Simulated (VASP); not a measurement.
Output of a VASP run:

File OUTCAR:
```
 ion  position               nearest neighbor table
   1  0.333  0.667  0.250-   2 3.31   2 3.31   2 3.36   2 3.36   2 3.41   2 3.41
   2  0.695  0.362  0.750-   1 3.31   1 3.31   1 3.36   1 3.36   1 3.41   1 3.41
  LATTYP: Found a base centered orthorhombic cell.
 ALAT       =     3.4223840000
 B/A-ratio  =     1.7253078556
 C/A-ratio  =     1.5900877868
 Subroutine PRICEL returns:
 Original cell was already a primitive cell.
 Subroutine GETGRP returns: Found  4 space group operations
The static configuration has the point symmetry C_1 .
 The point group associated with its full space group is C_2h.
The dynamic configuration has the point symmetry C_1 .
 Subroutine INISYM returns: Found  4 space group operations
 Subroutine IBZKPT returns following result:
 Found    244 irreducible k-points:

 Following reciprocal coordinates:
            Coordinates               Weight
  0.000000  0.000000  0.000000      1.000000
  0.090909  0.000000  0.000000      2.000000
  0.000000  0.090909  0.000000      2.000000
  0.181818  0.000000  0.000000      2.000000
  0.000000  0.181818  0.000000      2.000000
  0.272727  0.000000  0.000000      2.000000
  0.000000  0.272727  0.000000      2.000000
  0.363636 -0.000000  0.000000      2.000000
 -0.000000  0.363636  0.000000      2.000000
  0.454545  0.000000  0.000000      2.000000
  0.000000  0.454545  0.000000      2.000000
  0.090909  0.090909  0.000000      2.000000
  0.181818  0.090909  0.000000      2.000000
  0.090909  0.181818  0.000000      2.000000
  0.272727  0.090909  0.000000      2.000000
  0.090909  0.272727  0.000000      2.000000
  0.363636  0.090909  0.000000      2.000000
  0.090909  0.363636  0.000000      2.000000
  0.454545  0.090909  0.000000      2.000000
  0.090909  0.454545  0.000000      2.000000
 -0.454545  0.090909  0.000000      2.000000
  0.090909 -0.454545  0.000000      2.000000
 -0.363636  0.090909  0.000000      2.000000
  0.090909 -0.363636  0.000000      2.000000
 -0.272727  0.090909  0.000000      2.000000
  0.090909 -0.272727  0.000000      2.000000
 -0.181818  0.090909  0.000000      2.000000
  0.090909 -0.181818  0.000000      2.000000
 -0.090909  0.090909  0.000000      2.000000
  0.181818  0.181818  0.000000      2.000000
  0.272727  0.181818  0.000000      2.000000
  0.181818  0.272727  0.000000      2.000000
  0.363636  0.181818  0.000000      2.000000
  0.181818  0.363636  0.000000      2.000000
  0.454545  0.181818  0.000000      2.000000
  0.181818  0.454545  0.000000      2.000000
 -0.454545  0.181818  0.000000      2.000000
  0.181818 -0.454545  0.000000      2.000000
 -0.363636  0.181818  0.000000      2.000000
  0.181818 -0.363636  0.000000      2.000000
   k-points           NKPTS =    244   k-points in BZ     NKDIM =    244   number of bands    NBANDS=     17
   number of dos      NEDOS =    301   number of ions     NIONS =      2
   total plane-waves  NPLWV =  20736
   dimension x,y,z NGX =    24 NGY =   24 NGZ =   36
   dimension x,y,z NGXF=    48 NGYF=   48 NGZF=   72
   ions per type =               2
   PREC   = accura    normal or accurate (medium, high low for compatibility)
   ISTART =      0    job   : 0-new  1-cont  2-samecut
   ICHARG =      2    charge: 1-file 2-atom 10-const
   ISPIN  =      1    spin polarized calculation?
   LNONCOLLINEAR =      F non collinear calculations
   LSORBIT =      F    spin-orbit coupling
   INIWAV =      1    electr: 0-lowe 1-rand  2-diag
   ENCUT  =  400.0 eV  29.40 Ry    5.42 a.u.   5.56  5.56  8.87*2*pi/ulx,y,z
   NELM   =    100;   NELMIN=  2; NELMDL= -5     # of ELM steps
   EDIFF  = 0.1E-05   stopping-criterion for ELM
   LREAL  =      F    real-space projection
   NLSPLINE    = F    spline interpolate recip. space projectors
   LMAXMIX     =    4 max onsite mixed and CHGCAR
   VOSKOWN=      0    Vosko Wilk Nusair interpolation
   EDIFFG = 0.1E-04   stopping-criterion for IOM
...
```

### OSZICAR
```
       N       E                     dE             d eps       ncg     rms          rms(c)
DAV:   1     0.109332256603E+03    0.10933E+03   -0.12767E+04  8424   0.119E+03
DAV:   2    -0.265816234799E+01   -0.11199E+03   -0.11072E+03  8858   0.264E+02
DAV:   3    -0.439832074257E+01   -0.17402E+01   -0.17199E+01  9811   0.296E+01
DAV:   4    -0.440843808590E+01   -0.10117E-01   -0.10113E-01  9057   0.231E+00
DAV:   5    -0.440854831261E+01   -0.11023E-03   -0.11023E-03  9522   0.251E-01    0.359E+00
DAV:   6    -0.435859228150E+01    0.49956E-01   -0.93783E-02  8667   0.267E+00    0.247E+00
DAV:   7    -0.434960191466E+01    0.89904E-02   -0.46526E-02  8622   0.188E+00    0.715E-01
DAV:   8    -0.434871955175E+01    0.88236E-03   -0.46398E-03  8523   0.558E-01    0.401E-02
DAV:   9    -0.434872485419E+01   -0.53024E-05   -0.25586E-05  9731   0.479E-02    0.121E-02
DAV:  10    -0.434873014866E+01   -0.52945E-05   -0.64874E-06  8564   0.239E-02    0.260E-03
DAV:  11    -0.434873045183E+01   -0.30317E-06   -0.67939E-07  4456   0.694E-03
   1 F= -.43487305E+01 E0= -.43483842E+01  d E =-.103888E-02
```

OUTCAR:
```
------------------------ aborting loop because EDIFF is reached ----------------------------------------
  FORCE on cell =-STRESS in cart. coord.  units (eV):
  Direction    XX          YY          ZZ          XY          YZ          ZX
  --------------------------------------------------------------------------------------
  Total        1.5946762      1.6057897      1.8710654     -0.1441765      0.0000000      0.0000000
  in kB       46.4664154     46.7902460     54.5199731     -4.2010807      0.0000000      0.0000000
  external PRESSURE =      49.2588782 kB  Pullay stress =       0.0000000 kB
  volume of cell :       54.98
      direct lattice vectors                 reciprocal lattice vectors
     1.711192000 -2.952333000  0.000000000     0.292193979 -0.169357589  0.000000000
     1.711192000  2.952333000  0.000000000     0.292193979  0.169357589  0.000000000
     0.000000000  0.000000000  5.441891000     0.000000000  0.000000000  0.183759653
 POSITION                                       TOTAL-FORCE (eV/Angst)
 -----------------------------------------------------------------------------------
      1.71119      0.98411      1.36047         0.027251     -0.001912      0.000000
      1.80929     -0.98411      4.08142        -0.027251      0.001912     -0.000000
 -----------------------------------------------------------------------------------
    total drift:                               -0.000013      0.000000      0.000000
  FREE ENERGIE OF THE ION-ELECTRON SYSTEM (eV)
  ---------------------------------------------------
  free  energy   TOTEN  =        -4.3487304518 eV

  energy  without entropy=       -4.3476915748  energy(sigma->0) =       -4.34838416
```
(Selected blocks of OUTCAR.)

File POSCAR:
```
Tl
1
    1.7111920000    -2.9523330000     0.0000000000
    1.7111920000     2.9523330000     0.0000000000
    0.0000000000     0.0000000000     5.4418910000
Tl
2
Direct
  0.3333330000   0.6666670000   0.2500000000
  0.6953300000   0.3619960000   0.7500000000
```

Task: Write an INCAR and KPOINTS that could have produced this output.

Result: This is not unique; one that fits is the input of the run itself, PBE GGA, plane waves, VASP's PBE PAW potentials (set 64).

**INCAR**
```
SYSTEM = Tl
PREC = Accurate
ENCUT = 400
EDIFF = 1E-6
NELM = 100
ALGO = Normal
LREAL = .FALSE.
LASPH = .TRUE.
ISMEAR = 1
SIGMA = 0.1
GGA = PE
LMAXMIX = 4
LWAVE = .FALSE.
LCHARG = .FALSE.
ISIF = 2
```

KPOINTS:
```
K-points
0
G
11 11 6
```

POTCAR, in this order: Tl_d (PBE.64 set). Program: vasp_std.

The compound is Tl in the hcp structure. The cell was not relaxed at this level, atoms are displaced from their ideal sites.
